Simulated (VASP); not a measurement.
These are LDA (Ceperley-Alder, Perdew-Zunger), VASP's LDA PAW potentials (set 64) (plane waves; VASP 6.6.1) values and carry that method's errors.

The input files of a VASP run:

**INCAR**
```
ALGO=Normal
EDIFF=1E-6
EDIFFG=-0.005
ENCUT=620
IBRION=2
ISIF=4
ISMEAR=0
LASPH=.TRUE.
LCHARG=.FALSE.
LMAXMIX=4
LREAL=.FALSE.
LWAVE=.FALSE.
NELM=100
NSW=40
PREC=Accurate
SIGMA=0.05
SYSTEM=SnO
```

**POSCAR**
```
SnO
1
    3.6931050519     0.0000000000     0.0000000000
    0.0000000000     3.6931050519     0.0000000000
    0.0000000000     0.0000000000     4.5452410101
Sn O
2 2
Direct
  0.5000000000   0.0000000000   0.7524157756
  0.0000000000   0.5000000000   0.2475842244
  0.5000000000   0.5000000000   0.0000000000
  0.0000000000   0.0000000000   0.0000000000
```

KPOINTS:
```
Regular mesh
0
gamma
 9 9 8
```

POTCAR, in this order: Sn_d O (LDA.64 set). Program: vasp_std.

What VASP printed:

**OUTCAR**
```
 ion  position               nearest neighbor table
   1  0.500  0.000  0.752-   3 2.16   4 2.16   3 2.16   4 2.16   2 3.45   2 3.45   2 3.45   2 3.45
                             2 3.48   2 3.48   2 3.48   2 3.48
   2  0.000  0.500  0.248-   3 2.16   4 2.16   4 2.16   3 2.16   1 3.45   1 3.45   1 3.45   1 3.45
                             1 3.48   1 3.48   1 3.48   1 3.48
   3  0.500  0.500  0.000-   1 2.16   2 2.16   1 2.16   2 2.16
   4  0.000  0.000  0.000-   1 2.16   2 2.16   2 2.16   1 2.16
  LATTYP: Found a simple tetragonal cell.
 ALAT       =     3.6931050519
 C/A-ratio  =     1.2307369940
 Subroutine PRICEL returns:
 Original cell was already a primitive cell.
 Subroutine GETGRP returns: Found 16 space group operations
The static configuration has the point symmetry D_2d.
 The point group associated with its full space group is D_4h.
The dynamic configuration has the point symmetry D_2d.
 Subroutine INISYM returns: Found 16 space group operations
 Subroutine IBZKPT returns following result:
 Found     75 irreducible k-points:

 Following reciprocal coordinates:
            Coordinates               Weight
  0.000000  0.000000  0.000000      1.000000
  0.111111  0.000000  0.000000      4.000000
  0.222222  0.000000  0.000000      4.000000
  0.333333  0.000000  0.000000      4.000000
  0.444444  0.000000  0.000000      4.000000
  0.111111  0.111111  0.000000      4.000000
  0.222222  0.111111  0.000000      8.000000
  0.333333  0.111111  0.000000      8.000000
  0.444444  0.111111  0.000000      8.000000
  0.222222  0.222222  0.000000      4.000000
  0.333333  0.222222  0.000000      8.000000
  0.444444  0.222222  0.000000      8.000000
  0.333333  0.333333  0.000000      4.000000
  0.444444  0.333333  0.000000      8.000000
  0.444444  0.444444  0.000000      4.000000
  0.000000  0.000000  0.125000      2.000000
  0.111111  0.000000  0.125000      8.000000
  0.222222  0.000000  0.125000      8.000000
  0.333333  0.000000  0.125000      8.000000
  0.444444  0.000000  0.125000      8.000000
  0.111111  0.111111  0.125000      8.000000
  0.222222  0.111111  0.125000     16.000000
  0.333333  0.111111  0.125000     16.000000
  0.444444  0.111111  0.125000     16.000000
  0.222222  0.222222  0.125000      8.000000
  0.333333  0.222222  0.125000     16.000000
  0.444444  0.222222  0.125000     16.000000
  0.333333  0.333333  0.125000      8.000000
  0.444444  0.333333  0.125000     16.000000
  0.444444  0.444444  0.125000      8.000000
  0.000000  0.000000  0.250000      2.000000
  0.111111  0.000000  0.250000      8.000000
  0.222222  0.000000  0.250000      8.000000
  0.333333  0.000000  0.250000      8.000000
  0.444444  0.000000  0.250000      8.000000
  0.111111  0.111111  0.250000      8.000000
  0.222222  0.111111  0.250000     16.000000
  0.333333  0.111111  0.250000     16.000000
  0.444444  0.111111  0.250000     16.000000
  0.222222  0.222222  0.250000      8.000000
   k-points           NKPTS =     75   k-points in BZ     NKDIM =     75   number of bands    NBANDS=     24
   number of dos      NEDOS =    301   number of ions     NIONS =      4
   total plane-waves  NPLWV =  36000
   dimension x,y,z NGX =    30 NGY =   30 NGZ =   40
   dimension x,y,z NGXF=    60 NGYF=   60 NGZF=   80
   ions per type =               2   2
   PREC   = accura    normal or accurate (medium, high low for compatibility)
   ISTART =      0    job   : 0-new  1-cont  2-samecut
   ICHARG =      2    charge: 1-file 2-atom 10-const
   ISPIN  =      1    spin polarized calculation?
   LNONCOLLINEAR =      F non collinear calculations
   LSORBIT =      F    spin-orbit coupling
   INIWAV =      1    electr: 0-lowe 1-rand  2-diag
...
```

### OSZICAR
```
       N       E                     dE             d eps       ncg     rms          rms(c)
DAV:   1     0.423559382215E+03    0.42356E+03   -0.23138E+04  3648   0.297E+03
DAV:   2     0.292486414796E+02   -0.39431E+03   -0.38763E+03  3792   0.631E+02
DAV:   3    -0.268155194516E+02   -0.56064E+02   -0.55611E+02  4344   0.203E+02
DAV:   4    -0.290593365152E+02   -0.22438E+01   -0.22406E+01  4064   0.438E+01
DAV:   5    -0.291189229037E+02   -0.59586E-01   -0.59579E-01  4808   0.740E+00    0.115E+01
DAV:   6    -0.257050712091E+02    0.34139E+01   -0.20956E+01  6104   0.512E+01    0.470E+00
DAV:   7    -0.256966004618E+02    0.84707E-02   -0.19084E+00  4104   0.964E+00    0.253E+00
DAV:   8    -0.256705298482E+02    0.26071E-01   -0.51017E-01  5592   0.582E+00    0.984E-01
DAV:   9    -0.256477599864E+02    0.22770E-01   -0.15517E-01  5616   0.447E+00    0.224E-01
DAV:  10    -0.256488433513E+02   -0.10834E-02   -0.16284E-02  5216   0.122E+00    0.159E-01
DAV:  11    -0.256482456876E+02    0.59766E-03   -0.36720E-03  5656   0.700E-01    0.223E-02
DAV:  12    -0.256483089030E+02   -0.63215E-04   -0.59833E-04  3880   0.153E-01    0.403E-02
DAV:  13    -0.256482866322E+02    0.22271E-04   -0.10107E-04  5296   0.134E-01    0.533E-03
DAV:  14    -0.256482875808E+02   -0.94863E-06   -0.92133E-06  4024   0.273E-02
   1 F= -.25648288E+02 E0= -.25647839E+02  d E =-.256483E+02
       N       E                     dE             d eps       ncg     rms          rms(c)
DAV:   1    -0.256393105368E+02    0.89761E-02   -0.22565E+01  4408   0.321E+01    0.977E-01
DAV:   2    -0.256977978110E+02   -0.58487E-01   -0.67991E-01  5272   0.712E+00    0.401E-01
DAV:   3    -0.256968236720E+02    0.97414E-03   -0.83187E-03  5064   0.920E-01    0.259E-01
DAV:   4    -0.256960955642E+02    0.72811E-03   -0.11799E-03  5768   0.455E-01    0.716E-02
DAV:   5    -0.256960833940E+02    0.12170E-04   -0.33659E-04  4824   0.166E-01    0.201E-02
DAV:   6    -0.256960839197E+02   -0.52578E-06   -0.18588E-05  4424   0.432E-02    0.842E-03
DAV:   7    -0.256960838891E+02    0.30625E-07   -0.14587E-06  2384   0.180E-02
   2 F= -.25696084E+02 E0= -.25695748E+02  d E =-.477963E-01
       N       E                     dE             d eps       ncg     rms          rms(c)
DAV:   1    -0.256960832859E+02    0.63383E-06   -0.88553E-03  4400   0.592E-01    0.181E-02
DAV:   2    -0.256961047742E+02   -0.21488E-04   -0.24071E-04  5248   0.146E-01    0.725E-03
DAV:   3    -0.256961039789E+02    0.79523E-06   -0.29891E-06  4208   0.221E-02
   3 F= -.25696104E+02 E0= -.25695765E+02  d E =-.478164E-01
       N       E                     dE             d eps       ncg     rms          rms(c)
DAV:   1    -0.257099516119E+02   -0.13847E-01   -0.55836E-01  3984   0.636E+00    0.655E-01
DAV:   2    -0.257036299152E+02    0.63217E-02   -0.21619E-02  5008   0.232E+00    0.403E-01
DAV:   3    -0.256994979869E+02    0.41319E-02   -0.43700E-03  5392   0.123E+00    0.587E-02
DAV:   4    -0.256995484693E+02   -0.50482E-04   -0.12069E-03  4384   0.287E-01    0.259E-02
DAV:   5    -0.256995457341E+02    0.27352E-05   -0.79665E-05  4632   0.786E-02    0.771E-03
DAV:   6    -0.256995437048E+02    0.20293E-05   -0.75042E-06  3920   0.372E-02    0.252E-03
DAV:   7    -0.256995437522E+02   -0.47356E-07   -0.11753E-06  2256   0.133E-02
   4 F= -.25699544E+02 E0= -.25699174E+02  d E =-.343977E-02
       N       E                     dE             d eps       ncg     rms          rms(c)
DAV:   1    -0.257219090046E+02   -0.22365E-01   -0.11410E+00  3960   0.910E+00    0.936E-01
DAV:   2    -0.257091212771E+02    0.12788E-01   -0.44528E-02  4712   0.318E+00    0.576E-01
DAV:   3    -0.257006817429E+02    0.84395E-02   -0.87273E-03  5376   0.174E+00    0.840E-02
DAV:   4    -0.257007753437E+02   -0.93601E-04   -0.23793E-03  4408   0.410E-01    0.379E-02
DAV:   5    -0.257007698693E+02    0.54743E-05   -0.15234E-04  4616   0.112E-01    0.110E-02
DAV:   6    -0.257007658906E+02    0.39787E-05   -0.14167E-05  4664   0.530E-02    0.346E-03
DAV:   7    -0.257007659252E+02   -0.34566E-07   -0.18835E-06  2784   0.152E-02
   5 F= -.25700766E+02 E0= -.25700286E+02  d E =-.466195E-02
       N       E                     dE             d eps       ncg     rms          rms(c)
DAV:   1    -0.257016067745E+02   -0.84088E-03   -0.40307E-02  4000   0.171E+00    0.176E-01
DAV:   2    -0.257011514046E+02    0.45537E-03   -0.15468E-03  5072   0.634E-01    0.108E-01
DAV:   3    -0.257008510401E+02    0.30036E-03   -0.31145E-04  5360   0.317E-01    0.145E-02
DAV:   4    -0.257008538095E+02   -0.27694E-05   -0.70858E-05  4360   0.692E-02    0.663E-03
DAV:   5    -0.257008536113E+02    0.19819E-06   -0.53023E-06  4336   0.201E-02
   6 F= -.25700854E+02 E0= -.25700382E+02  d E =-.474963E-02
       N       E                     dE             d eps       ncg     rms          rms(c)
DAV:   1    -0.257008821385E+02   -0.28329E-04   -0.15902E-03  3992   0.340E-01    0.350E-02
DAV:   2    -0.257008637890E+02    0.18349E-04   -0.58904E-05  5256   0.125E-01    0.215E-02
DAV:   3    -0.257008519415E+02    0.11848E-04   -0.11416E-05  4816   0.633E-02    0.317E-03
DAV:   4    -0.257008520536E+02   -0.11213E-06   -0.33320E-06  2960   0.149E-02
   7 F= -.25700852E+02 E0= -.25700383E+02  d E =-.474807E-02
       N       E                     dE             d eps       ncg     rms          rms(c)
DAV:   1    -0.257008385241E+02    0.13417E-04   -0.15246E-02  4400   0.792E-01    0.281E-02
DAV:   2    -0.257008770345E+02   -0.38510E-04   -0.44921E-04  5152   0.210E-01    0.118E-02
DAV:   3    -0.257008747993E+02    0.22351E-05   -0.60976E-06  4568   0.308E-02    0.681E-03
DAV:   4    -0.257008739441E+02    0.85524E-06   -0.11770E-06  2352   0.227E-02
   8 F= -.25700874E+02 E0= -.25700408E+02  d E =-.218905E-04
       N       E                     dE             d eps       ncg     rms          rms(c)
DAV:   1    -0.257008736250E+02    0.11743E-05   -0.34725E-04  4320   0.121E-01    0.479E-03
DAV:   2    -0.257008744771E+02   -0.85212E-06   -0.10242E-05  4752   0.314E-02    0.179E-03
DAV:   3    -0.257008744047E+02    0.72439E-07   -0.12675E-07  1800   0.516E-03
   9 F= -.25700874E+02 E0= -.25700408E+02  d E =-.223511E-04
```

**OUTCAR**
```
------------------------ aborting loop because EDIFF is reached ----------------------------------------
  FORCE on cell =-STRESS in cart. coord.  units (eV):
  Direction    XX          YY          ZZ          XY          YZ          ZX
  --------------------------------------------------------------------------------------
  Total        1.1188092      1.1188092      1.1138141      0.0000000      0.0000000      0.0000000
  in kB       28.9152111     28.9152111     28.7861151      0.0000000      0.0000000      0.0000000
  external PRESSURE =      28.8721791 kB  Pullay stress =       0.0000000 kB
  volume of cell :       61.99
      direct lattice vectors                 reciprocal lattice vectors
     3.725392479  0.000000000  0.000000000     0.268428093  0.000000000  0.000000000
     0.000000000  3.725392479  0.000000000     0.000000000  0.268428093 -0.000000000
     0.000000000  0.000000000  4.466796555     0.000000000  0.000000000  0.223874087
 POSITION                                       TOTAL-FORCE (eV/Angst)
 -----------------------------------------------------------------------------------
      1.86270      0.00000      3.31095         0.000000     -0.000000     -0.000865
      0.00000      1.86270      1.15584        -0.000000      0.000000      0.000865
      1.86270      1.86270      0.00000        -0.000000      0.000000      0.000000
      0.00000      0.00000      0.00000         0.000000     -0.000000      0.000000
 -----------------------------------------------------------------------------------
    total drift:                                0.000000      0.000000     -0.000000
  FREE ENERGIE OF THE ION-ELECTRON SYSTEM (eV)
  ---------------------------------------------------
  free  energy   TOTEN  =       -25.7008744047 eV

  energy  without entropy=      -25.6999420019  energy(sigma->0) =      -25.70040820

 reached required accuracy - stopping structural energy minimisation
```
(Selected blocks of OUTCAR.)

### CONTCAR
```
SnO
   1.00000000000000
     3.7253924793632360    0.0000000000000000    0.0000000000000000
     0.0000000000000000    3.7253924793632360    0.0000000000000000
     0.0000000000000000    0.0000000000000000    4.4667965551980213
  Sn              O
     2     2
Direct
     0.5000000000000000    0.0000000000000000    0.7412369761564984
     0.0000000000000000    0.5000000000000000    0.2587630238435016
     0.5000000000000000    0.5000000000000000    0.0000000000000000
     0.0000000000000000    0.0000000000000000    0.0000000000000000
```

**OUTCAR**
```
 val. band max:        8.4457599140   @ k =   0.1111   0.0000   0.1250

 cond. band min:       8.4572654435   @ k =   0.0000   0.0000   0.1250


 Fermi energy:         8.4459960768

 k-point     1 :       0.0000    0.0000    0.0000
  band No.  band energies     occupation
      1     -13.7230      2.00000
      2     -13.2364      2.00000
      3     -13.2364      2.00000
      4     -13.1975      2.00000
      5     -13.1713      2.00000
      6     -13.1574      2.00000
      7     -13.0702      2.00000
      8     -13.0596      2.00000
      9     -13.0465      2.00000
     10     -13.0465      2.00000
     11     -12.1431      2.00000
     12      -8.9777      2.00000
     13       0.5061      2.00000
     14       0.9579      2.00000
     15       1.6493      2.00000
     16       1.6493      2.00000
     17       4.6628      2.00000
     18       5.0499      2.00000
     19       5.0499      2.00000
     20       8.4947      0.16816
     21      11.0748      0.00000
     22      12.6974      0.00000
     23      12.6974      0.00000
     24      13.7563      0.00000

 k-point     2 :       0.1111    0.0000    0.0000
  band No.  band energies     occupation
      1     -13.7146      2.00000
      2     -13.2342      2.00000
      3     -13.2304      2.00000
      4     -13.1965      2.00000
      5     -13.1639      2.00000
      6     -13.1571      2.00000
      7     -13.1348      2.00000
      8     -13.0652      2.00000
      9     -13.0518      2.00000
     10     -13.0497      2.00000
     11     -12.0015      2.00000
     12      -9.0514      2.00000
     13       0.4111      2.00000
     14       1.0151      2.00000
     15       1.7390      2.00000
     16       1.7501      2.00000
     17       4.4736      2.00000
     18       4.9003      2.00000
     19       4.9284      2.00000
     20       8.5013      0.11783
     21      11.4351      0.00000
     22      11.7703      0.00000
     23      12.7847      0.00000
     24      14.0624      0.00000
...
```

Unless said otherwise, spin-orbit coupling is left out, though it shifts the bands of the heavy elements here.

The compound is SnO in the litharge structure. It comes out metallic here: the "val. band max" and "cond. band min" printed are only the mesh levels on either side of the Fermi energy, not the edges of a gap. Real SnO at ambient pressure is a small-gap semiconductor. This cell is one point of a volume scan, at 0.94 of the reference volume. Symmetry was kept, so distortions that lower it aren't found.
